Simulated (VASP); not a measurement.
# Au2S (C2/c) in VASP: single point with PBE

Aim: the single point of Au2S with PBE.

All numbers are computed with VASP 6.6.1; they aren't measurements. Logs are shortened: lines on timing, memory, paths and dates and some standing lists are left out, and cuts for length are marked.

**1. The cell of the first run**

It takes space group C2/c (No. 15, monoclinic). The conventional cell has a = 7.614 Å, b = 4.396 Å, c = 7.614 Å, α = 90.00°, β = 109.47°, γ = 90.00°. S (site symmetry 2) has 8 Au at 2.62 to 2.76 Å within 3.5 Å. Au (site symmetry 1) has 4 S at 2.62 to 2.76 Å and 6 Au at 3.10 to 3.11 Å within 3.5 Å.

**2. Single point, PBE (atoms displaced along a vibrational mode)**

INCAR reads:

```
ALGO = Normal
EDIFF = 1E-6
ENCUT = 520
GGA = PE
ISIF = 2
ISMEAR = 1
ISYM = 0
LASPH = T
LCHARG = F
LREAL = F
LWAVE = F
NBANDS = 37
NELM = 100
PREC = Accurate
SIGMA = 0.15
```

KPOINTS reads:

```
k-points
0
Gamma
  9 9 10
```

POSCAR reads:

```
Au2S
1.0
    0.0000000000      3.1084805263      3.1084805263
   -3.1084805263      3.1084805263      0.0000000000
   -3.1084805263     -3.1084805263      6.2169610525
S Au
2 4
Direct
   -0.0181981331      0.5181981331      0.5000000000
    0.0181981331      0.9818018669      0.0000000000
    0.7492760481      0.6257239519      0.8750000000
    0.7507239519      0.1242760481      0.3750000000
    0.2507239519      0.8742760481      0.6250000000
    0.2492760481      0.3757239519      0.1250000000
```

Potentials or basis: VASP PAW PBE potentials, release 64 (S, Au).

Command:

```console
$ cat potpaw_PBE.64/S/POTCAR potpaw_PBE.64/Au/POTCAR > POTCAR
$ mpirun -np 1 vasp_std > vasp.out
```

OUTCAR:

```text
EDIFF = 1E-6
   ENCUT = 520
   GGA = PE
   ISIF = 2
   ISMEAR = 1
   ISYM = 0
   LASPH = T
   LREAL = F
   NELM = 100
   PREC = Accurate

 ion  position               nearest neighbor table
   1  0.982  0.518  0.500-   4 2.62   5 2.62   3 2.69   6 2.69   5 2.69   4 2.69   5 2.76   4 2.76

   2  0.018  0.982  0.000-   6 2.62   3 2.62   5 2.69   4 2.69   3 2.69   6 2.69   3 2.76   6 2.76

   3  0.749  0.626  0.875-   2 2.62   1 2.69   2 2.69   2 2.76   5 3.10   6 3.11   6 3.11   6 3.11
                             5 3.11   5 3.11
   4  0.751  0.124  0.375-   1 2.62   2 2.69   1 2.69   1 2.76   6 3.10   5 3.11   5 3.11   5 3.11
                             6 3.11   6 3.11
   5  0.251  0.874  0.625-   1 2.62   2 2.69   1 2.69   1 2.76   3 3.10   4 3.11   4 3.11   4 3.11
                             3 3.11   3 3.11
   6  0.249  0.376  0.125-   2 2.62   1 2.69   2 2.69   2 2.76   4 3.10   3 3.11   3 3.11   3 3.11
                             4 3.11   4 3.11

IMPORTANT INFORMATION: All symmetrisations will be switched off!
NOSYMM: (Re-)initialisation of all symmetry stuff for point group C_1.

----------------------------------------------------------------------------------------

                                     Primitive cell

  volume of cell :     120.1447

  direct lattice vectors                    reciprocal lattice vectors
     0.000000000  3.108480526  3.108480526     0.160850292  0.160850292  0.160850292
    -3.108480526  3.108480526  0.000000000    -0.241275438  0.080425146 -0.080425146
    -3.108480526 -3.108480526  6.216961053    -0.080425146 -0.080425146  0.080425146

  length of vectors
     4.396055319  4.396055319  7.614191165     0.278600878  0.266740033  0.139300439

  position of ions in fractional coordinates (direct lattice)
     0.981801867  0.518198133  0.500000000
     0.018198133  0.981801867  0.000000000
     0.749276048  0.625723952  0.875000000
     0.750723952  0.124276048  0.375000000
     0.250723952  0.874276048  0.625000000
     0.249276048  0.375723952  0.125000000

  ion indices of the primitive-cell ions
   primitive index   ion index
                 1           1
                 2           2
                 3           3
                 4           4
                 5           5
                 6           6

----------------------------------------------------------------------------------------

 KPOINTS: k-points

Automatic generation of k-mesh.
 Grid dimensions read from file:
 generate k-points for:    9    9   10

 Generating k-lattice:

  Cartesian coordinates                     Fractional coordinates (reciprocal lattice)
     0.017872255  0.017872255  0.017872255     0.111111111  0.000000000  0.000000000
    -0.026808382  0.008936127 -0.008936127     0.000000000  0.111111111 -0.000000000
    -0.008042515 -0.008042515  0.008042515     0.000000000  0.000000000  0.100000000

  Length of vectors
     0.030955653  0.029637781  0.013930044

  Shift w.r.t. Gamma in fractional coordinates (k-lattice)
     0.000000000  0.000000000  0.000000000

 -----------------------------------------------------------------------------
|                                                                             |
|           W    W    AA    RRRRR   N    N  II  N    N   GGGG   !!!           |
|           W    W   A  A   R    R  NN   N  II  NN   N  G    G  !!!           |
|           W    W  A    A  R    R  N N  N  II  N N  N  G       !!!           |
|           W WW W  AAAAAA  RRRRR   N  N N  II  N  N N  G  GGG   !            |
|           WW  WW  A    A  R   R   N   NN  II  N   NN  G    G                |
|           W    W  A    A  R    R  N    N  II  N    N   GGGG   !!!           |
|                                                                             |
|     Your reciprocal lattice and k-lattice belong to different lattice       |
|     classes:                                                                |
|                                                                             |
|        The reciprocal lattice is rhombohedral (trigonal),                   |
|        whereas your k-lattice is base-centered monoclinic.                  |
|                                                                             |
|     Results are often still useful ...                                      |
|                                                                             |
 -----------------------------------------------------------------------------

 WARNING: IBZKPT: internal override: KBLOWUP is changed to .FALSE.
      ... skipping the blow-up phase ...

 Subroutine IBZKPT returns following result:
 ===========================================

 Found    406 irreducible k-points:

 Following reciprocal coordinates:
            Coordinates               Weight
  0.000000  0.000000  0.000000      1.000000
  0.111111  0.000000 -0.000000      2.000000
  0.222222  0.000000  0.000000      2.000000
  0.333333  0.000000 -0.000000      2.000000
  0.444444  0.000000  0.000000      2.000000
  0.000000  0.111111  0.000000      2.000000
[... 16 lines left out ...]
 -0.111111  0.222222  0.000000      2.000000
  0.000000  0.333333  0.000000      2.000000
 [... further k-points ...]
   k-points           NKPTS =    406   k-points in BZ     NKDIM =    406   number of bands    NBANDS=     37
   number of dos      NEDOS =    301   number of ions     NIONS =      6
   total plane-waves  NPLWV =  77760
   dimension x,y,z NGX =    36 NGY =   36 NGZ =   60
   dimension x,y,z NGXF=    72 NGYF=   72 NGZF=  120
   ions per type =               2   4
   NGX,Y,Z   is equivalent  to a cutoff of  13.61, 13.61, 13.10 a.u.
   NGXF,Y,Z  is equivalent  to a cutoff of  27.23, 27.23, 26.20 a.u.
 SYSTEM =  unknown system
   PREC   = accura    normal or accurate (medium, high low for compatibility)
   ISTART =      0    job   : 0-new  1-cont  2-samecut
   ICHARG =      2    charge: 1-file 2-atom 10-const
   ISPIN  =      1    spin polarized calculation?
   LNONCOLLINEAR =      F non collinear calculations
   LSORBIT =      F    spin-orbit coupling
   LASPH  =      T    aspherical Exc in radial PAW
   ENCUT  =  520.0 eV  38.22 Ry    6.18 a.u.   8.17  8.17 14.16*2*pi/ulx,y,z
   NELM   =    100;   NELMIN=  2; NELMDL= -5     # of ELM steps
   EDIFF  = 0.1E-05   stopping-criterion for ELM
   LREAL  =      F    real-space projection
   EDIFFG = 0.1E-04   stopping-criterion for IOM
   NSW    =      0    number of steps for IOM
   IBRION =     -1    ionic relax: 0-MD 1-quasi-New 2-CG
   NFREE  =      0    steps in history (QN), initial steepest desc. (CG)
   ISIF   =      2    stress and relaxation
   ISYM   =      0    0-nonsym 1-usesym 2-fastsym
   POTIM  = 0.5000    time-step for ionic-motion
   TEBEG  =    0.0;   TEEND  =   0.0 temperature during run
   PSTRESS=    0.0 pullay stress
   NELECT =      56.0000    total number of electrons
   NUPDOWN=      -1.0000    fix difference up-down
   EMIN   =  10.00;   EMAX   =-10.00  energy-range for DOS
   EFERMI =   0.00;   METHOD = LEGACY
   ISMEAR =     1;   SIGMA  =   0.15  broadening in eV -4-tet -1-fermi 0-gaus
   EFERMI_NEDOS =   21; number of points for ismear=-14 and -15
   IALGO  =     38    algorithm
   IMIX   =      4    mixing-type and parameters
     AMIX     =   0.40;   BMIX     =  1.00
     AMIX_MAG =   1.60;   BMIX_MAG =  1.00
  volume/ion in A,a.u.               =      20.02       135.13
  Fermi-wavevector in a.u.,A,eV,Ry     =   1.269315  2.398657 21.921165  1.611160
  Thomas-Fermi vector in A             =   2.402363
   LORBIT       =      0    0 simple, 1 ext, 2 COOP (PROOUT), +10 PAW based schemes
   GGA     = PE    functional components
   LHFCALC =     F    Hartree Fock is set to
   AEXX    =    0.0000 exact exchange contribution
   IVDW    =     0    specifies the selected vdW correction
   LEPSILON=     F    determine dielectric tensor
   LRPA    =     F    only Hartree local field effects (RPA)
 non-spin polarized calculation
 Methfessel and Paxton  Order N= 1 SIGMA  =   0.15
  energy-cutoff  :      520.00
  volume of cell :      120.14
 maximum number of plane-waves:      3261
 NGX is ok and might be reduce to    36
   NGX = 17   NGY = 17   NGZ = 29

 number of electron      56.0000009 magnetization

 Free energy of the ion-electron system (eV)
  ---------------------------------------------------
  ext. energy  EPLUGINS =         0.00000000
  ---------------------------------------------------
  free energy    TOTEN  =       -18.62154816 eV

  energy without entropy =      -18.62387592  energy(sigma->0) =      -18.62232408

 E-fermi :   6.5495     XC(G=0): -10.9608

 val. band max:        6.5480345327   @ k =   0.0000   0.0000   0.5000
 cond. band min:       6.5545262895   @ k =   0.0000   0.0000   0.4000
 fundamental gap:      0.0064917568
 Fermi energy:         6.5494912361

 k-point     1 :       0.0000    0.0000    0.0000
  band No.  band energies     occupation
      1      -7.6609      2.00000
      2      -7.1776      2.00000
      3       0.0327      2.00000
      4       0.3071      2.00000
      5       0.3095      2.00000
      6       0.3131      2.00000
[... 29 lines left out ...]
     36      12.2694      0.00000
     37      12.3186      0.00000

 k-point     2 :       0.1111    0.0000   -0.0000
  band No.  band energies     occupation
      1      -7.6077      2.00000
      2      -7.1619      2.00000
      3       0.0436      2.00000
      4       0.2284      2.00000
      5       0.3580      2.00000
      6       0.3593      2.00000
[... 29 lines left out ...]
     36      12.4154      0.00000
     37      13.3269      0.00000

 k-point     3 :       0.2222    0.0000    0.0000
  band No.  band energies     occupation
      1      -7.4692      2.00000
      2      -7.1204      2.00000
      3      -0.1440      2.00000
      4       0.0915      2.00000
      5       0.4904      2.00000
      6       0.4964      2.00000
[... 29 lines left out ...]
     36      12.8477      0.00000
     37      13.8832      0.00000

 k-point     4 :       0.3333    0.0000   -0.0000
  band No.  band energies     occupation
      1      -7.3047      2.00000
      2      -7.0702      2.00000
      3      -0.4785      2.00000
      4       0.0226      2.00000
      5       0.6703      2.00000
      6       0.6809      2.00000
[... 29 lines left out ...]
     36      13.4889      0.00000
     37      13.5269      0.00000
[... 683 lines left out ...]
      1      -7.2248      2.00000
      2      -7.0578      2.00000
      3      -0.1603      2.00000
      4      -0.0917      2.00000
      5       0.5681      2.00000
      6       0.7733      2.00000
[... 29 lines left out ...]
     36      12.8683      0.00000
     37      14.0615      0.00000

 k-point    23 :      -0.1111    0.2222    0.0000
  band No.  band energies     occupation
      1      -7.3632      2.00000
      2      -7.0856      2.00000
      3      -0.1633      2.00000
      4       0.1551      2.00000
      5       0.3869      2.00000
      6       0.6716      2.00000
[... 29 lines left out ...]
     36      12.6850      0.00000
     37      13.9667      0.00000

 k-point    24 :       0.0000    0.3333    0.0000
  band No.  band energies     occupation
      1      -7.3117      2.00000
      2      -7.0660      2.00000
      3      -0.2302      2.00000
      4       0.0891      2.00000
      5       0.4890      2.00000
      6       0.7566      2.00000
[... 29 lines left out ...]
     36      13.2184      0.00000
     37      13.6418      0.00000

 [... further k-points ...]

------------------------ aborting loop because EDIFF is reached ----------------------------------------

  FORCE on cell =-STRESS in cart. coord.  units (eV):
  Direction    XX          YY          ZZ          XY          YZ          ZX
  --------------------------------------------------------------------------------------
  -------------------------------------------------------------------------------------
  Total       -0.0389751     -0.0117427     -0.0387388     -0.0093011      0.0079590      0.0815463
  in kB       -0.5197492     -0.1565940     -0.5165980     -0.1240339      0.1061359      1.0874524
  external PRESSURE =      -0.3976471 kB  Pullay stress =       0.0000000 kB

 VOLUME and BASIS-vectors are now :
 -----------------------------------------------------------------------------
  energy-cutoff  :      520.00
  volume of cell :      120.14
      direct lattice vectors                 reciprocal lattice vectors
     0.000000000  3.108480526  3.108480526     0.160850292  0.160850292  0.160850292
    -3.108480526  3.108480526  0.000000000    -0.241275438  0.080425146 -0.080425146
    -3.108480526 -3.108480526  6.216961053    -0.080425146 -0.080425146  0.080425146

 POSITION                                       TOTAL-FORCE (eV/Angst)
 -----------------------------------------------------------------------------------
     -3.16505      3.10848      6.16039        -0.071762     -0.000064     -0.071744
     -3.05191      3.10848      0.05657         0.071759      0.000064      0.071741
     -4.66497      1.55424      7.76895        -0.023378      0.020963     -0.006595
     -1.55199      1.55424      4.66497         0.006141      0.020958      0.023030
     -4.66047      1.55424      4.66497         0.023386     -0.020958      0.006591
     -1.55649      1.55424      1.55199        -0.006145     -0.020963     -0.023024
 -----------------------------------------------------------------------------------
    total drift:                               -0.000026      0.000000     -0.000026

  FREE ENERGIE OF THE ION-ELECTRON SYSTEM (eV)
  ---------------------------------------------------
  free  energy   TOTEN  =       -18.6215481572 eV

  energy  without entropy=      -18.6238759248  energy(sigma->0) =      -18.62232408
```

It took 14 min on 1 thread of Intel Xeon Platinum 8488C (Sapphire Rapids), shared host; peak memory 1.3 GiB.

What came out:

```yaml
Free_energy: -18.6215 eV
Pressure: 0.0 GPa
Largest_force: 0.101 eV/Å
Band_gap_on_the_k_mesh: zero (bands 28 and 29 overlap by 0.29 eV)
```

Forces in eV/Å, atoms in the order of the input:
```
S   -0.072  0.000 -0.072
S    0.072  0.000  0.072
Au  -0.023  0.021 -0.007
Au   0.006  0.021  0.023
Au   0.023 -0.021  0.007
Au  -0.006 -0.021 -0.023
```

Caveat: the cell differs from its parent crystal (atoms displaced along a vibrational mode); spin-orbit coupling is left out, which moves the levels of the heavy elements.
